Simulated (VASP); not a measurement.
Input for VASP

File KPOINTS:
```
Automatic mesh
0
Gamma
6 6 4
0 0 0
```

### POSCAR
```
SnS2
1
    1.8250000000    -3.1609930000     0.0000000000
    1.8250000000     3.1609930000     0.0000000000
    0.0000000000     0.0000000000     5.9000000000
Sn S
1 3
Direct
  0.0000000000   0.0000000000   0.0000000000
  0.3333330000   0.6666670000   0.2500000000
  0.6666670000   0.3333330000   0.7500000000
  0.7166670000   0.3833330000   0.8000000000
```

INCAR:
```
SYSTEM = SnS2
PREC = Accurate
ENCUT = 400
EDIFF = 1E-6
NELM = 40
ALGO = Normal
LREAL = .FALSE.
LASPH = .TRUE.
ISMEAR = 0
SIGMA = 0.05
GGA = PE
LMAXMIX = 4
LWAVE = .FALSE.
LCHARG = .FALSE.
ISIF = 2
```

POTCAR, in this order: Sn_d S (PBE.64 set). Program: vasp_std.

Question: Does this input run properly? What does VASP do?

Answer: There is a fault: one atom is typed twice, on or next to the same site. The run ends without an error.

standard output:
```
 POSCAR found type information on POSCAR SnS
 POSCAR found :  2 types and       4 ions
 Reading from existing POTCAR
 Reading from existing POTCAR
 LDA part: xc-table for (Slater+PW92), standard interpolation

 -----------------------------------------------------------------------------
|                                                                             |
|           W    W    AA    RRRRR   N    N  II  N    N   GGGG   !!!           |
|           W    W   A  A   R    R  NN   N  II  NN   N  G    G  !!!           |
|           W    W  A    A  R    R  N N  N  II  N N  N  G       !!!           |
|           W WW W  AAAAAA  RRRRR   N  N N  II  N  N N  G  GGG   !            |
|           WW  WW  A    A  R   R   N   NN  II  N   NN  G    G                |
|           W    W  A    A  R    R  N    N  II  N    N   GGGG   !!!           |
|                                                                             |
|     The distance between some ions is very small. Please check the          |
|     nearest-neighbor list in the OUTCAR file.                               |
|     I HOPE YOU KNOW WHAT YOU ARE DOING!                                     |
|                                                                             |
 -----------------------------------------------------------------------------

 POSCAR, INCAR and KPOINTS ok, starting setup
 WAVECAR not read
 entering main loop
       N       E                     dE             d eps       ncg     rms          rms(c)
DAV:   1     0.130361903858E+04    0.13036E+04   -0.13560E+04  3120   0.170E+03
DAV:   2     0.972920513670E+03   -0.33070E+03   -0.31799E+03  3980   0.453E+02
DAV:   3     0.905121254363E+03   -0.67799E+02   -0.61522E+02  4060   0.177E+02
DAV:   4     0.900488893801E+03   -0.46324E+01   -0.45437E+01  4000   0.507E+01
DAV:   5     0.900289069989E+03   -0.19982E+00   -0.19959E+00  4228   0.980E+00    0.254E+03
DAV:   6     0.919435376736E+03    0.19146E+02   -0.31956E+02  5192   0.275E+02    0.322E+02
DAV:   7     0.940686869268E+03    0.21251E+02   -0.11508E+02  4584   0.795E+01    0.345E+02
DAV:   8     0.940971866597E+03    0.28500E+00   -0.22065E+01  4612   0.432E+01    0.103E+02
DAV:   9     0.941578320910E+03    0.60645E+00   -0.57016E+00  4284   0.207E+01    0.806E+01
DAV:  10     0.941917731459E+03    0.33941E+00   -0.97219E-01  3592   0.793E+00    0.253E+01
DAV:  11     0.941880164377E+03   -0.37567E-01   -0.14656E-01  3680   0.308E+00    0.100E+01
DAV:  12     0.941927968238E+03    0.47804E-01   -0.95705E-02  5004   0.271E+00    0.680E+00
DAV:  13     0.941925119452E+03   -0.28488E-02   -0.23877E-02  3544   0.924E-01    0.686E+00
DAV:  14     0.941927289549E+03    0.21701E-02   -0.37775E-03  4828   0.500E-01    0.191E+00
DAV:  15     0.941927499872E+03    0.21032E-03   -0.36617E-03  4416   0.383E-01    0.258E+00
DAV:  16     0.941927606826E+03    0.10695E-03   -0.70161E-04  4304   0.218E-01    0.975E-01
DAV:  17     0.941927589674E+03   -0.17151E-04   -0.15381E-04  3632   0.696E-02    0.355E-01
DAV:  18     0.941927612711E+03    0.23037E-04   -0.15816E-05  4612   0.453E-02    0.176E-01
DAV:  19     0.941927615845E+03    0.31342E-05   -0.10821E-05  4164   0.229E-02    0.321E-02
DAV:  20     0.941927615677E+03   -0.16857E-06   -0.13738E-06  2364   0.823E-03
   1 F= 0.94192762E+03 E0= 0.94192950E+03  d E =-.377051E-02
```

OUTCAR:
```
------------------------ aborting loop because EDIFF is reached ----------------------------------------
  FORCE on cell =-STRESS in cart. coord.  units (eV):
  Direction    XX          YY          ZZ          XY          YZ          ZX
  --------------------------------------------------------------------------------------
  Total      399.5849397     -2.0768563   1041.6716078      1.0942176      0.2310682    648.4629907
  in kB     9404.8372292    -48.8819609  24517.3202100     25.7540701      5.4385412  15262.5593974
  external PRESSURE =   11291.0918261 kB  Pullay stress =       0.0000000 kB
  volume of cell :       68.07
      direct lattice vectors                 reciprocal lattice vectors
     1.825000000 -3.160993000  0.000000000     0.273972603 -0.158178142  0.000000000
     1.825000000  3.160993000  0.000000000     0.273972603  0.158178142  0.000000000
     0.000000000  0.000000000  5.900000000     0.000000000  0.000000000  0.169491525
 POSITION                                       TOTAL-FORCE (eV/Angst)
 -----------------------------------------------------------------------------------
      0.00000      0.00000      0.00000         1.469118      0.908982      0.696526
      1.82500      1.05367      1.47500        -0.079997     -0.103684      0.342116
      1.82500     -1.05367      4.42500     -2187.478058      1.980115  -3536.777520
      2.00750     -1.05367      4.72000      2186.088937     -2.785412   3535.738878
 -----------------------------------------------------------------------------------
    total drift:                               -0.001143     -0.000120      0.000742
  FREE ENERGIE OF THE ION-ELECTRON SYSTEM (eV)
  ---------------------------------------------------
  free  energy   TOTEN  =       941.9276156766 eV

  energy  without entropy=      941.9313861862  energy(sigma->0) =      941.92950093
```
(Selected blocks of OUTCAR.)

To mend it, correct POSCAR.
**POSCAR**
```
SnS2
1
    1.8250000000    -3.1609930000     0.0000000000
    1.8250000000     3.1609930000     0.0000000000
    0.0000000000     0.0000000000     5.9000000000
Sn S
1 2
Direct
  0.0000000000   0.0000000000   0.0000000000
  0.3333330000   0.6666670000   0.2500000000
  0.6666670000   0.3333330000   0.7500000000
```
The mended run (PBE GGA, plane waves, VASP's PBE PAW potentials (set 64)) converges, and its OSZICAR ends with
```
   1 F= -.13151204E+02 E0= -.13151204E+02  d E =-.400158E-13
```
